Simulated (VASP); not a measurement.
# SnGeTe3 (R3m) in VASP: single point with r2SCAN

Aim: the single point of SnGeTe3 with r2SCAN.

Program: VASP 6.6.1. These are calculated values, not measurements. Logs are shortened: lines on timing, memory, paths and dates and some standing lists are left out, and cuts for length are marked.

## Step 1: The structure

It takes space group R3m (No. 160, trigonal). Conventional cell: a = 4.173 Å, b = 4.173 Å, c = 30.951 Å, α = 90.00°, β = 90.00°, γ = 120.00°. Sn (site symmetry 3m) has 6 Te at 2.97 to 3.06 Å as nearest neighbours. Ge (site symmetry 3m) is surrounded by 6 Te at 2.83 to 3.16 Å. Te (site symmetry 3m) is surrounded by 3 Sn at 2.97 Å. Te (site symmetry 3m) has 3 Ge at 2.83 Å as nearest neighbours. Te (site symmetry 3m) is surrounded by 3 Sn at 3.06 Å and 3 Ge at 3.16 Å.

The cell was built by a generator and needn't be a form met in nature.

## Step 2: Single point, r2SCAN

The input, INCAR:

```
SYSTEM = SnGeTe3
  ALGO = Normal
  EDIFF = 1E-6
  ENCUT = 520
  ISIF = 2
  ISMEAR = 0
  KPAR = 4
  LASPH = .TRUE.
  LCHARG = .FALSE.
  LMIXTAU = .TRUE.
  LREAL = .FALSE.
  LWAVE = .FALSE.
  METAGGA = R2SCAN
  NELM = 150
  PREC = Accurate
  SIGMA = 0.1
```

The input, KPOINTS:

```
k-points
0
G
  8 8 8
  0 0 0
```

The input, POSCAR:

```
SnGeTe3
1.0
    2.0863910000      1.2045790000     10.3170100000
   -2.0863910000      1.2045790000     10.3170100000
    0.0000000000     -2.4091570000     10.3170100000
Sn Ge Te
1 1 3
Direct
    0.3949050000      0.3949050000      0.3949050000
    0.6009500000      0.6009500000      0.6009500000
    0.7845860000      0.7845860000      0.7845860000
    0.2193700000      0.2193700000      0.2193700000
    0.0005270000      0.0005270000      0.0005270000
```

Potentials or basis: VASP PAW PBE potentials, release 64 (Sn_d, Ge_d, Te).

Launch:

```sh
$ cat potpaw_PBE.64/Sn_d/POTCAR potpaw_PBE.64/Ge_d/POTCAR potpaw_PBE.64/Te/POTCAR > POTCAR
$ mpirun -np 4 vasp_std > vasp.out
```

OUTCAR:

```text
SYSTEM = SnGeTe3
   EDIFF = 1E-6
   ENCUT = 520
   ISIF = 2
   ISMEAR = 0
   LASPH = .TRUE.
   LREAL = .FALSE.
   METAGGA = R2SCAN
   NELM = 150
   PREC = Accurate

 ion  position               nearest neighbor table
   1  0.395  0.395  0.395-   3 2.97   3 2.97   3 2.97   5 3.06   5 3.06   5 3.06
   2  0.601  0.601  0.601-   4 2.83   4 2.83   4 2.83   5 3.16   5 3.16   5 3.16
   3  0.785  0.785  0.785-   1 2.97   1 2.97   1 2.97
   4  0.219  0.219  0.219-   2 2.83   2 2.83   2 2.83
   5  0.001  0.001  0.001-   1 3.06   1 3.06   1 3.06   2 3.16   2 3.16   2 3.16

  LATTYP: Found a trigonal (rhomboedric) cell.
 ALAT       =    10.5945614969
 COS(alpha) =     0.9224368271

  Lattice vectors:

 A1 = (   2.0863910000,   1.2045790000,  10.3170100000)
 A2 = (  -2.0863910000,   1.2045790000,  10.3170100000)
 A3 = (   0.0000000000,  -2.4091570000,  10.3170100000)

Analysis of symmetry for initial positions (statically):
=====================================================================
 Subroutine PRICEL returns:
 Original cell was already a primitive cell.

 Routine SETGRP: Setting up the symmetry group for a
 trigonal (rhombohedral) supercell.

 Subroutine GETGRP returns: Found  6 space group operations
 (whereof  6 operations were pure point group operations)
 out of a pool of 12 trial point group operations.

The static configuration has the point symmetry C_3v.

Analysis of symmetry for dynamics (positions and initial velocities):
=====================================================================
 Subroutine PRICEL returns:
 Original cell was already a primitive cell.

 Routine SETGRP: Setting up the symmetry group for a
 trigonal (rhombohedral) supercell.

 Subroutine GETGRP returns: Found  6 space group operations
 (whereof  6 operations were pure point group operations)
 out of a pool of 12 trial point group operations.

The dynamic configuration has the point symmetry C_3v.

 Subroutine INISYM returns: Found  6 space group operations
 (whereof  6 operations are pure point group operations),
 and found     1 'primitive' translations

----------------------------------------------------------------------------------------

                                     Primitive cell

  volume of cell :     155.5736

  direct lattice vectors                    reciprocal lattice vectors
     2.086391000  1.204579000 10.317010000     0.239648273  0.138360965  0.032309098
    -2.086391000  1.204579000 10.317010000    -0.239648273  0.138360965  0.032309098
     0.000000000 -2.409157000 10.317010000     0.000000000 -0.276721930  0.032309111

  length of vectors
    10.594561497 10.594561497 10.594561472     0.278601739  0.278601739  0.278601696

  position of ions in fractional coordinates (direct lattice)
     0.394905000  0.394905000  0.394905000
     0.600950000  0.600950000  0.600950000
     0.784586000  0.784586000  0.784586000
     0.219370000  0.219370000  0.219370000
     0.000527000  0.000527000  0.000527000

  ion indices of the primitive-cell ions
   primitive index   ion index
                 1           1
                 2           2
                 3           3
                 4           4
                 5           5

----------------------------------------------------------------------------------------

 KPOINTS: k-points

Automatic generation of k-mesh.
 Grid dimensions read from file:
 generate k-points for:    8    8    8

 Generating k-lattice:

  Cartesian coordinates                     Fractional coordinates (reciprocal lattice)
     0.029956034  0.017295121  0.004038637     0.125000000  0.000000000  0.000000000
    -0.029956034  0.017295121  0.004038637     0.000000000  0.125000000  0.000000000
     0.000000000 -0.034590241  0.004038639     0.000000000  0.000000000  0.125000000

  Length of vectors
     0.034825217  0.034825217  0.034825212

  Shift w.r.t. Gamma in fractional coordinates (k-lattice)
     0.000000000  0.000000000  0.000000000

 Subroutine IBZKPT returns following result:
 ===========================================

 Found     65 irreducible k-points:

 Following reciprocal coordinates:
            Coordinates               Weight
  0.000000  0.000000  0.000000      1.000000
  0.125000  0.000000 -0.000000      6.000000
  0.250000  0.000000 -0.000000      6.000000
  0.375000  0.000000  0.000000      6.000000
  0.500000  0.000000 -0.000000      3.000000
  0.125000  0.125000 -0.000000      6.000000
[... 16 lines left out ...]
  0.250000  0.125000  0.125000      6.000000
  0.375000  0.125000  0.125000      6.000000
 [... further k-points ...]
   k-points           NKPTS =     65   k-points in BZ     NKDIM =     65   number of bands    NBANDS=     27
   number of dos      NEDOS =    301   number of ions     NIONS =      5
   total plane-waves  NPLWV = 512000
   dimension x,y,z NGX =    80 NGY =   80 NGZ =   80
   dimension x,y,z NGXF=   160 NGYF=  160 NGZF=  160
   ions per type =               1   1   3
   NGX,Y,Z   is equivalent  to a cutoff of  12.55, 12.55, 12.55 a.u.
   NGXF,Y,Z  is equivalent  to a cutoff of  25.11, 25.11, 25.11 a.u.
 SYSTEM =  SnGeTe3
   PREC   = accura    normal or accurate (medium, high low for compatibility)
   ISTART =      0    job   : 0-new  1-cont  2-samecut
   ICHARG =      2    charge: 1-file 2-atom 10-const
   ISPIN  =      1    spin polarized calculation?
   LNONCOLLINEAR =      F non collinear calculations
   LSORBIT =      F    spin-orbit coupling
   LASPH  =      T    aspherical Exc in radial PAW
   ENCUT  =  520.0 eV  38.22 Ry    6.18 a.u.  19.70 19.70 19.70*2*pi/ulx,y,z
   NELM   =    150;   NELMIN=  2; NELMDL= -5     # of ELM steps
   EDIFF  = 0.1E-05   stopping-criterion for ELM
   LREAL  =      F    real-space projection
   EDIFFG = 0.1E-04   stopping-criterion for IOM
   NSW    =      0    number of steps for IOM
   IBRION =     -1    ionic relax: 0-MD 1-quasi-New 2-CG
   NFREE  =      0    steps in history (QN), initial steepest desc. (CG)
   ISIF   =      2    stress and relaxation
   ISYM   =      2    0-nonsym 1-usesym 2-fastsym
   POTIM  = 0.5000    time-step for ionic-motion
   TEBEG  =    0.0;   TEEND  =   0.0 temperature during run
   PSTRESS=    0.0 pullay stress
   NELECT =      46.0000    total number of electrons
   NUPDOWN=      -1.0000    fix difference up-down
   EMIN   =  10.00;   EMAX   =-10.00  energy-range for DOS
   EFERMI =   0.00;   METHOD = LEGACY
   ISMEAR =     0;   SIGMA  =   0.10  broadening in eV -4-tet -1-fermi 0-gaus
   EFERMI_NEDOS =   21; number of points for ismear=-14 and -15
   IALGO  =     38    algorithm
   IMIX   =      4    mixing-type and parameters
     AMIX     =   0.40;   BMIX     =  1.00
     AMIX_MAG =   1.60;   BMIX_MAG =  1.00
  volume/ion in A,a.u.               =      31.11       209.97
  Fermi-wavevector in a.u.,A,eV,Ry     =   1.090642  2.061014 16.184122  1.189499
  Thomas-Fermi vector in A             =   2.226870
   LORBIT       =      0    0 simple, 1 ext, 2 COOP (PROOUT), +10 PAW based schemes
   METAGGA = R2SCAN    functional components
   LHFCALC =     F    Hartree Fock is set to
   AEXX    =    0.0000 exact exchange contribution
   IVDW    =     0    specifies the selected vdW correction
   LEPSILON=     F    determine dielectric tensor
   LRPA    =     F    only Hartree local field effects (RPA)
 non-spin polarized calculation
 Gauss-broadening in eV      SIGMA  =   0.10
  energy-cutoff  :      520.00
  volume of cell :      155.57
 maximum number of plane-waves:      4227
   NGX = 39   NGY = 39   NGZ = 39

 number of electron      45.9999997 magnetization

 Free energy of the ion-electron system (eV)
  ---------------------------------------------------
  ext. energy  EPLUGINS =         0.00000000
  ---------------------------------------------------
  free energy    TOTEN  =      -115.39847319 eV

  energy without entropy =     -115.38681347  energy(sigma->0) =     -115.39264333

 E-fermi :   5.5410     XC(G=0):  -9.8540

 val. band max:        5.5376487150   @ k =  -0.2500   0.1250   0.1250
 cond. band min:       5.5516435609   @ k =   0.2500   0.1250   0.1250
 fundamental gap:      0.0139948459
 Fermi energy:         5.5409923660

 k-point     1 :       0.0000    0.0000    0.0000
  band No.  band energies     occupation
      1     -19.9032      2.00000
      2     -19.9032      2.00000
      3     -19.8936      2.00000
      4     -19.8902      2.00000
      5     -19.8902      2.00000
      6     -16.8834      2.00000
[... 19 lines left out ...]
     26       7.5089      0.00000
     27       7.5191      0.00000

 k-point     2 :       0.1250    0.0000   -0.0000
  band No.  band energies     occupation
      1     -19.9038      2.00000
      2     -19.9031      2.00000
      3     -19.8933      2.00000
      4     -19.8903      2.00000
      5     -19.8899      2.00000
      6     -16.8860      2.00000
[... 19 lines left out ...]
     26       7.9521      0.00000
     27       8.2286      0.00000

 k-point     3 :       0.2500    0.0000   -0.0000
  band No.  band energies     occupation
      1     -19.9051      2.00000
      2     -19.9027      2.00000
      3     -19.8927      2.00000
      4     -19.8903      2.00000
      5     -19.8890      2.00000
      6     -16.8927      2.00000
[... 19 lines left out ...]
     26       8.2885      0.00000
     27       8.4847      0.00000

 k-point     4 :       0.3750    0.0000    0.0000
  band No.  band energies     occupation
      1     -19.9065      2.00000
      2     -19.9025      2.00000
      3     -19.8924      2.00000
      4     -19.8900      2.00000
      5     -19.8881      2.00000
      6     -16.8998      2.00000
[... 19 lines left out ...]
     26       8.1729      0.00000
     27       8.8071      0.00000
[... 516 lines left out ...]
      4     -19.8902      2.00000
      5     -19.8902      2.00000
      6     -16.8834      2.00000
[... 19 lines left out ...]
     26       7.5324      0.00000
     27       7.5324      0.00000

 k-point    23 :       0.2500    0.1250    0.1250
  band No.  band energies     occupation
      1     -19.9038      2.00000
      2     -19.9031      2.00000
      3     -19.8933      2.00000
      4     -19.8903      2.00000
      5     -19.8899      2.00000
      6     -16.8860      2.00000
[... 19 lines left out ...]
     26       7.9768      0.00000
     27       8.3400      0.00000

 k-point    24 :       0.3750    0.1250    0.1250
  band No.  band energies     occupation
      1     -19.9051      2.00000
      2     -19.9027      2.00000
      3     -19.8927      2.00000
      4     -19.8903      2.00000
      5     -19.8890      2.00000
      6     -16.8927      2.00000
[... 19 lines left out ...]
     26       8.1642      0.00000
     27       8.3770      0.00000

 [... further k-points ...]

------------------------ aborting loop because EDIFF is reached ----------------------------------------

  FORCE on cell =-STRESS in cart. coord.  units (eV):
  Direction    XX          YY          ZZ          XY          YZ          ZX
  --------------------------------------------------------------------------------------
  -------------------------------------------------------------------------------------
  Total       -0.9612698     -0.9612703     -1.0529929      0.0000000     -0.0000000     -0.0000000
  in kB       -9.8996520     -9.8996563    -10.8442632      0.0000000     -0.0000004     -0.0000000
  external PRESSURE =     -10.2145238 kB  Pullay stress =       0.0000000 kB

 VOLUME and BASIS-vectors are now :
 -----------------------------------------------------------------------------
  energy-cutoff  :      520.00
  volume of cell :      155.57
      direct lattice vectors                 reciprocal lattice vectors
     2.086391000  1.204579000 10.317010000     0.239648273  0.138360965  0.032309098
    -2.086391000  1.204579000 10.317010000    -0.239648273  0.138360965  0.032309098
     0.000000000 -2.409157000 10.317010000     0.000000000 -0.276721930  0.032309111

 POSITION                                       TOTAL-FORCE (eV/Angst)
 -----------------------------------------------------------------------------------
      0.00000      0.00000     12.22272         0.000000      0.000000      0.006849
      0.00000      0.00000     18.60002         0.000000     -0.000000     -0.151435
      0.00000      0.00000     24.28374         0.000000     -0.000000     -0.262439
      0.00000      0.00000      6.78973         0.000000      0.000000      0.220465
      0.00000      0.00000      0.01631         0.000000      0.000000      0.186561
 -----------------------------------------------------------------------------------
    total drift:                               -0.000000     -0.000005      0.000477

  FREE ENERGIE OF THE ION-ELECTRON SYSTEM (eV)
  ---------------------------------------------------
  free  energy   TOTEN  =      -115.3984731868 eV

  energy  without entropy=     -115.3868134671  energy(sigma->0) =     -115.39264333
```

Wall time 40 min (4 MPI ranks of Intel Xeon Platinum 8488C (Sapphire Rapids), shared host); peak memory 1.3 GiB.

What came out:

```yaml
Free_energy: -115.3985 eV
Pressure: -1.0 GPa
Largest_force: 0.262 eV/Å
Band_gap_on_the_k_mesh: none (metal or under the smearing width)
```

Forces in eV/Å, atoms in the order of the input:
```
Sn   0.000  0.000  0.007
Ge   0.000  0.000 -0.151
Te   0.000  0.000 -0.262
Te   0.000  0.000  0.220
Te   0.000  0.000  0.187
```

Caveat: the PAW data sets were made with another functional, which shifts forces and pressure a little. The run has no spin-orbit coupling, so splittings on Te are missing.
